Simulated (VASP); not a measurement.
# AlH₃S: excited state by fixed occupations

AlH₃S, molecule in box, 5 atoms in the cell. LDA, excited states by fixed occupations; PAW potentials Al, S, H (LDA set).

Electron moved: highest filled to lowest empty level; Vacuum (Å): 12.

## Input

INCAR.step1:
```
PREC = Accurate
ENCUT = 650
EDIFF = 1E-6
NELM = 200
ALGO = Normal
ISMEAR = 0
SIGMA = 0.01
LREAL = False
LASPH = True
LMAXMIX = 4
LORBIT = 11
LWAVE = True
LCHARG = False
GGA = CA
VOSKOWN = 1
ISYM = 0
ISPIN = 2
MAGMOM = 5*0
NBANDS = 14
NUPDOWN = 0
```

INCAR.step2:
```
PREC = Accurate
ENCUT = 650
EDIFF = 1E-6
NELM = 300
ALGO = Damped
ISMEAR = -2
SIGMA = 0.01
LREAL = False
LASPH = True
LMAXMIX = 4
LORBIT = 11
LWAVE = False
LCHARG = False
GGA = CA
VOSKOWN = 1
ISYM = 0
ISPIN = 2
MAGMOM = 5*0
NBANDS = 16
ISTART = 1
TIME = 0.4
LDIAG = False
FERWE = 6*1 10*0
FERDO = 5*1 1*0 1*1 9*0
```

INCAR.step3, as INCAR.step2 but for:
```
- FERWE = 6*1 10*0
- FERDO = 5*1 1*0 1*1 9*0
+ FERWE = 7*1 9*0
+ FERDO = 5*1 11*0
```

KPOINTS:
```
k-points
0
Gamma
  1 1 1
```

POSCAR:
```
AlH3S
1.0
   15.9410000000      0.0000000000      0.0000000000
    0.0000000000     13.6460000000      0.0000000000
    0.0000000000      0.0000000000     15.2530000000
Al S H
1 1 3
Direct
    0.4620422300      0.4936135600      0.5031600300
    0.5715181900      0.4731754900      0.5869665000
    0.3763784800      0.4506782200      0.5380908700
    0.4730199300      0.5493217800      0.4130335000
    0.6236215200      0.5194084700      0.5313971000
```

Commands (each step's output is kept before the next begins):
```
cat potpaw_LDA.64/Al/POTCAR potpaw_LDA.64/S/POTCAR potpaw_LDA.64/H/POTCAR > POTCAR
cp INCAR.step1 INCAR
mpirun -np 4 vasp_gam > vasp.out
cp WAVECAR WAVECAR.0
cp INCAR.step2 INCAR
mpirun -np 4 vasp_gam > vasp.out
cp WAVECAR.0 WAVECAR
cp INCAR.step3 INCAR
mpirun -np 4 vasp_gam > vasp.out
```

## Result

- Vertical excitation (eV): 5.27
- Triplet (eV): 5.08
- Singlet after spin purification (eV): 5.45

Limits: The excited determinant mixes singlet and triplet.

VASP 6.6.1 took 394 s on 4 cores (Intel Xeon Platinum 8259CL @ 2.50GHz (Skylake/Cascade Lake)), a shared host.
